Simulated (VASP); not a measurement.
# Al2Zn (P6/mmm) in VASP: single point with PBE

Aim: the single point of Al2Zn with PBE.

Program: VASP 6.6.1. These are calculated values, not measurements. Logs are shortened: lines on timing, memory, paths and dates and some standing lists are left out, and cuts for length are marked.

### 1 The cell of the first run

The structure is hexagonal, space group P6/mmm (No. 191). The conventional cell has a = 4.517 Å, b = 4.517 Å, c = 2.761 Å, α = 90.00°, β = 90.00°, γ = 120.00°. Within 3.6 Å of Zn (site symmetry 6/mmm) lie 2 Zn at 2.76 Å and 12 Al at 2.95 Å. Within 3.4 Å of Al (site symmetry -6m2) lie 5 Al at 2.61 to 2.76 Å and 6 Zn at 2.95 Å.

### 2 Single point, PBE

Input file INCAR:

```
PREC = Accurate
ENCUT = 500
EDIFF = 1E-6
ISMEAR = 0
SIGMA = 0.1
LREAL = False
LASPH = True
NELM = 120
ALGO = Normal
ISIF = 2
LWAVE = False
LCHARG = False
GGA = PE
NBANDS = 16
GGA_COMPAT = False
```

Input file KPOINTS:

```
Automatic mesh
0
Gamma
  7 7 6
```

Input file POSCAR:

```
Al2Zn
1.0
    4.5165058168      0.0000000000      0.0000000000
   -2.2582529084      3.9114087737      0.0000000000
    0.0000000000      0.0000000000      2.7608770586
Zn Al
1 2
Direct
    0.0000000000      0.0000000000      0.0000000000
    0.3333333333      0.6666666667      0.5000000000
    0.6666666667      0.3333333333      0.5000000000
```

Potentials or basis: VASP PAW PBE potentials, release 64 (Zn, Al).

Command:

```bash
> cat potpaw_PBE.64/Zn/POTCAR potpaw_PBE.64/Al/POTCAR > POTCAR
> mpirun -np 1 vasp_std > vasp.out
```

OUTCAR:

```text
PREC = Accurate
   ENCUT = 500
   EDIFF = 1E-6
   ISMEAR = 0
   LREAL = False
   LASPH = True
   NELM = 120
   ISIF = 2
   GGA = PE

 ion  position               nearest neighbor table
   1  0.000  0.000  0.000-   2 2.95   3 2.95   2 2.95   3 2.95   3 2.95   3 2.95   2 2.95   2 2.95
                             3 2.95   3 2.95   2 2.95   2 2.95
   2  0.333  0.667  0.500-   3 2.61   3 2.61   3 2.61   1 2.95   1 2.95   1 2.95   1 2.95   1 2.95
                             1 2.95
   3  0.667  0.333  0.500-   2 2.61   2 2.61   2 2.61   1 2.95   1 2.95   1 2.95   1 2.95   1 2.95
                             1 2.95

  LATTYP: Found a hexagonal cell.
 ALAT       =     4.5165058168
 C/A-ratio  =     0.6112860629

  Lattice vectors:

 A1 = (   4.5165058168,   0.0000000000,   0.0000000000)
 A2 = (  -2.2582529084,   3.9114087737,   0.0000000000)
 A3 = (   0.0000000000,   0.0000000000,   2.7608770586)

Analysis of symmetry for initial positions (statically):
=====================================================================
 Subroutine PRICEL returns:
 Original cell was already a primitive cell.

 Routine SETGRP: Setting up the symmetry group for a
 hexagonal supercell.

 Subroutine GETGRP returns: Found 24 space group operations
 (whereof 24 operations were pure point group operations)
 out of a pool of 24 trial point group operations.

The static configuration has the point symmetry D_6h.

Analysis of symmetry for dynamics (positions and initial velocities):
=====================================================================
 Subroutine PRICEL returns:
 Original cell was already a primitive cell.

 Routine SETGRP: Setting up the symmetry group for a
 hexagonal supercell.

 Subroutine GETGRP returns: Found 24 space group operations
 (whereof 24 operations were pure point group operations)
 out of a pool of 24 trial point group operations.

The dynamic configuration has the point symmetry D_6h.

 Subroutine INISYM returns: Found 24 space group operations
 (whereof 24 operations are pure point group operations),
 and found     1 'primitive' translations

----------------------------------------------------------------------------------------

                                     Primitive cell

  volume of cell :      48.7734

  direct lattice vectors                    reciprocal lattice vectors
     4.516505817  0.000000000  0.000000000     0.221410099  0.127831180  0.000000000
    -2.258252908  3.911408774  0.000000000     0.000000000  0.255662361  0.000000000
     0.000000000  0.000000000  2.760877059     0.000000000  0.000000000  0.362203741

  length of vectors
[... 90 lines left out ...]
   ISIF   =      2    stress and relaxation
   ISYM   =      2    0-nonsym 1-usesym 2-fastsym
   POTIM  = 0.5000    time-step for ionic-motion
   TEBEG  =    0.0;   TEEND  =   0.0 temperature during run
   PSTRESS=    0.0 pullay stress
   NELECT =      18.0000    total number of electrons
   NUPDOWN=      -1.0000    fix difference up-down
   EMIN   =  10.00;   EMAX   =-10.00  energy-range for DOS
   EFERMI =   0.00;   METHOD = LEGACY
   ISMEAR =     0;   SIGMA  =   0.10  broadening in eV -4-tet -1-fermi 0-gaus
   EFERMI_NEDOS =   21; number of points for ismear=-14 and -15
   IALGO  =     38    algorithm
   IMIX   =      4    mixing-type and parameters
     AMIX     =   0.40;   BMIX     =  1.00
     AMIX_MAG =   1.60;   BMIX_MAG =  1.00
  volume/ion in A,a.u.               =      16.26       109.71
  Fermi-wavevector in a.u.,A,eV,Ry     =   1.174279  2.219066 18.761505  1.378932
  Thomas-Fermi vector in A             =   2.310679
   LORBIT       =      0    0 simple, 1 ext, 2 COOP (PROOUT), +10 PAW based schemes
   GGA     = PE    functional components
   LHFCALC =     F    Hartree Fock is set to
   AEXX    =    0.0000 exact exchange contribution
   IVDW    =     0    specifies the selected vdW correction
   LEPSILON=     F    determine dielectric tensor
   LRPA    =     F    only Hartree local field effects (RPA)
 non-spin polarized calculation
 Gauss-broadening in eV      SIGMA  =   0.10
  energy-cutoff  :      500.00
  volume of cell :       48.77
 maximum number of plane-waves:      1264
 NGX is ok and might be reduce to    36
   NGX = 17   NGY = 17   NGZ = 11

 number of electron      17.9999993 magnetization

 Free energy of the ion-electron system (eV)
  ---------------------------------------------------
  ext. energy  EPLUGINS =         0.00000000
  ---------------------------------------------------
  free energy    TOTEN  =        -7.98925691 eV

  energy without entropy =       -7.98534941  energy(sigma->0) =       -7.98730316

 E-fermi :   6.2755     XC(G=0): -10.5742

 val. band max:        6.0929914172   @ k =   0.4286   0.1429   0.5000
 cond. band min:       6.3058206673   @ k =   0.2857   0.1429   0.5000
 fundamental gap:      0.2128292501
 Fermi energy:         6.2755449893

 k-point     1 :       0.0000    0.0000    0.0000
  band No.  band energies     occupation
      1      -4.4860      2.00000
      2      -1.4384      2.00000
      3      -1.1780      2.00000
      4      -1.1780      2.00000
      5      -0.7959      2.00000
      6      -0.7959      2.00000
[... 433 lines left out ...]
      3      -1.0479      2.00000
      4      -1.0187      2.00000
      5      -0.8801      2.00000
      6       0.3617      2.00000
[... 8 lines left out ...]
     15      15.7369      0.00000
     16      15.8880      0.00000

 [... further k-points ...]

------------------------ aborting loop because EDIFF is reached ----------------------------------------

  FORCE on cell =-STRESS in cart. coord.  units (eV):
  Direction    XX          YY          ZZ          XY          YZ          ZX
  --------------------------------------------------------------------------------------
  -------------------------------------------------------------------------------------
  Total        1.5445480      1.5445480      1.5418440      0.0000000     -0.0000000      0.0000000
  in kB       50.7375105     50.7375105     50.6486839      0.0000000     -0.0000000      0.0000000
  external PRESSURE =      50.7079016 kB  Pullay stress =       0.0000000 kB

 VOLUME and BASIS-vectors are now :
 -----------------------------------------------------------------------------
  energy-cutoff  :      500.00
  volume of cell :       48.77
      direct lattice vectors                 reciprocal lattice vectors
     4.516505817  0.000000000  0.000000000     0.221410099  0.127831180  0.000000000
    -2.258252908  3.911408774  0.000000000     0.000000000  0.255662361  0.000000000
     0.000000000  0.000000000  2.760877059     0.000000000  0.000000000  0.362203741

 POSITION                                       TOTAL-FORCE (eV/Angst)
 -----------------------------------------------------------------------------------
      0.00000      0.00000      0.00000         0.000000      0.000000     -0.000000
     -0.00000      2.60761      1.38044         0.000000     -0.000000      0.000000
      2.25825      1.30380      1.38044        -0.000000      0.000000     -0.000000
 -----------------------------------------------------------------------------------
    total drift:                                0.000000     -0.000000      0.000000

  FREE ENERGIE OF THE ION-ELECTRON SYSTEM (eV)
  ---------------------------------------------------
  free  energy   TOTEN  =        -7.9892569113 eV

  energy  without entropy=       -7.9853494080  energy(sigma->0) =       -7.98730316
```

OSZICAR:

```text
N       E                     dE             d eps       ncg     rms          rms(c)
DAV:   1     0.587477053573E+02    0.58748E+02   -0.80476E+03  1024   0.118E+03
DAV:   2    -0.613570667030E+01   -0.64883E+02   -0.61284E+02  1104   0.216E+02
DAV:   3    -0.834003506972E+01   -0.22043E+01   -0.21954E+01  1352   0.398E+01
DAV:   4    -0.836312703194E+01   -0.23092E-01   -0.23088E-01  1232   0.393E+00
DAV:   5    -0.836369819575E+01   -0.57116E-03   -0.57116E-03  1432   0.633E-01    0.372E+00
DAV:   6    -0.803206350801E+01    0.33163E+00   -0.14841E+00  1304   0.352E+01    0.340E+00
DAV:   7    -0.800111747838E+01    0.30946E-01   -0.17146E-01  1352   0.744E+00    0.150E+00
DAV:   8    -0.799018018794E+01    0.10937E-01   -0.12209E-02  1344   0.114E+00    0.256E-01
DAV:   9    -0.798931598361E+01    0.86420E-03   -0.17871E-03  1592   0.903E-01    0.937E-02
DAV:  10    -0.798926307394E+01    0.52910E-04   -0.21924E-04  1416   0.146E-01    0.779E-02
DAV:  11    -0.798925691531E+01    0.61586E-05   -0.41588E-05  1528   0.127E-01    0.154E-02
DAV:  12    -0.798925691128E+01    0.40318E-08   -0.35858E-06  1240   0.173E-02
   1 F= -.79892569E+01 E0= -.79873032E+01  d E =-.390750E-02
```

Wall time 12 s (1 thread of Intel Xeon 8481C, shared host); peak memory 0.17 GiB.

What came out:

| Property | Result |
| --- | --- |
| Free energy | -7.9893 eV |
| Pressure | 5.1 GPa |
| Band gap on the k mesh | zero (bands 9 and 10 overlap by 3.76 eV) |

Levels at points of the mesh, in eV from the Fermi level:
```
           k point  band 6  band 7  band 8  band 9  band 10  band 11  band 12  band 13
(0.00, 0.00, 0.00)   -7.07   -1.29   -1.29   -1.09    -1.09    -0.96     0.13     7.54
(0.00, 0.00, 0.50)   -6.16   -5.07    1.65    1.65     2.22     4.06     4.06     4.25
```

Caveat: the k points lie up to 0.38 Å⁻¹ apart, too coarse for converged energies and pressures of a metal.

The gap in the log of VASP goes by the Fermi energy; the results here count the filled bands.